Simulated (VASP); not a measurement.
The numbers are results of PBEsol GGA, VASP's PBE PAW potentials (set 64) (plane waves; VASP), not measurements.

VASP input:

### INCAR
```
SYSTEM  =  K2S
PREC  =  Accurate; ENCUT  =  500; LREAL  =  .FALSE.
LASPH  =  .TRUE.
EDIFF  =  1E-6; NELM  =  100; ALGO  =  Normal
ISMEAR  =  0; SIGMA  =  0.05
GGA  =  PS
IBRION  =  2; NSW  =  40; ISIF  =  3
EDIFFG  =  -0.02; PSTRESS  =  200
LWAVE  =  .FALSE.; LCHARG  =  .FALSE.
```

POSCAR:
```
K2S
1
    0.0000000000     3.2077801596     3.2077801596
    3.2077801596     0.0000000000     3.2077801596
    3.2077801596     3.2077801596    -0.0000000000
K S
2 1
Direct
  0.2500000000   0.2500000000   0.2500000000
  0.7500000000   0.7500000000   0.7500000000
  0.0000000000   0.0000000000   0.0000000000
```

File KPOINTS:
```
Automatic mesh
0
Gamma
6 6 6
0 0 0
```

POTCAR, in this order: K_sv S (PBE.64 set). Program: vasp_std.

What VASP printed:

### OSZICAR
```
       N       E                     dE             d eps       ncg     rms          rms(c)
DAV:   1     0.164199980196E+03    0.16420E+03   -0.11434E+04   512   0.132E+03
DAV:   2     0.274704961471E+01   -0.16145E+03   -0.15892E+03   560   0.363E+02
DAV:   3    -0.966147246357E+01   -0.12409E+02   -0.12393E+02   968   0.768E+01
DAV:   4    -0.988987447202E+01   -0.22840E+00   -0.22836E+00   736   0.980E+00
DAV:   5    -0.989635130223E+01   -0.64768E-02   -0.64768E-02   856   0.116E+00    0.105E+01
DAV:   6    -0.851797508657E+01    0.13784E+01   -0.37959E+00   560   0.107E+01    0.916E+00
DAV:   7    -0.842803780783E+01    0.89937E-01   -0.13446E+00   672   0.533E+00    0.610E+00
DAV:   8    -0.845763842692E+01   -0.29601E-01   -0.43452E-01   592   0.414E+00    0.221E+00
DAV:   9    -0.843199408998E+01    0.25644E-01   -0.15962E-01   592   0.214E+00    0.310E-01
DAV:  10    -0.843418418233E+01   -0.21901E-02   -0.85763E-03   680   0.549E-01    0.355E-01
DAV:  11    -0.843425459241E+01   -0.70410E-04   -0.10862E-03   616   0.207E-01    0.803E-02
DAV:  12    -0.843421893270E+01    0.35660E-04   -0.29004E-04   784   0.980E-02    0.250E-02
DAV:  13    -0.843423028252E+01   -0.11350E-04   -0.34072E-05   640   0.351E-02    0.299E-02
DAV:  14    -0.843422917580E+01    0.11067E-05   -0.25322E-06   632   0.157E-02    0.151E-02
DAV:  15    -0.843422903203E+01    0.14377E-06   -0.80542E-07   512   0.599E-03
   1 F= -.19354619E+00 E0= -.19354619E+00  d E =-.193546E+00
       N       E                     dE             d eps       ncg     rms          rms(c)
DAV:   1    -0.840951780958E+01    0.24711E-01   -0.34754E-02   656   0.197E+00    0.266E-01
DAV:   2    -0.840856541752E+01    0.95239E-03   -0.31570E-03   776   0.560E-01    0.116E-01
DAV:   3    -0.840822749722E+01    0.33792E-03   -0.10903E-03   912   0.287E-01    0.105E-01
DAV:   4    -0.840825354682E+01   -0.26050E-04   -0.75395E-05   648   0.623E-02    0.380E-02
DAV:   5    -0.840826132973E+01   -0.77829E-05   -0.80989E-05   976   0.530E-02    0.130E-02
DAV:   6    -0.840826145704E+01   -0.12731E-06   -0.11124E-06   496   0.899E-03
   2 F= -.19356490E+00 E0= -.19356490E+00  d E =-.187078E-04
```

OUTCAR:
```
------------------------ aborting loop because EDIFF is reached ----------------------------------------
  FORCE on cell =-STRESS in cart. coord.  units (eV):
  Direction    XX          YY          ZZ          XY          YZ          ZX
  --------------------------------------------------------------------------------------
  Total        8.2738810      8.2738810      8.2738810      0.0000000      0.0000000     -0.0000000
  in kB      201.4409396    201.4409396    201.4409396      0.0000000      0.0000000     -0.0000000
  external PRESSURE =       1.4409396 kB  Pullay stress =     200.0000000 kB
  volume of cell :       65.81
      direct lattice vectors                 reciprocal lattice vectors
     0.000000000  3.204404790  3.204404790    -0.156035218  0.156035218  0.156035218
     3.204404790 -0.000000000  3.204404790     0.156035218 -0.156035218  0.156035218
     3.204404790  3.204404790  0.000000000     0.156035218  0.156035218 -0.156035218
  FREE ENERGIE OF THE ION-ELECTRON SYSTEM (eV)
  ---------------------------------------------------
  free  energy   TOTEN  =        -8.4082614570 eV

  energy  without entropy=       -8.4082614570  energy(sigma->0) =       -8.40826146
  enthalpy is  TOTEN    =        -0.1935649010 eV   P V=        8.2146965560

 reached required accuracy - stopping structural energy minimisation
```
(Selected blocks of OUTCAR.)

File CONTCAR:
```
K2S
   1.00000000000000
     0.0000000000000000    3.2044047897438226    3.2044047897438226
     3.2044047897438226   -0.0000000000000000    3.2044047897438226
     3.2044047897438226    3.2044047897438226    0.0000000000000000
  K               S
     2     1
Direct
     0.2500000000000000    0.2500000000000000    0.2500000000000000
     0.7500000000000000    0.7500000000000000    0.7500000000000000
     0.0000000000000000    1.0000000000000000    0.0000000000000000
```

The compound is K2S in the antifluorite structure. This run relaxes it under an external pressure of 20 GPa. Symmetry was kept, so distortions that lower it aren't found.
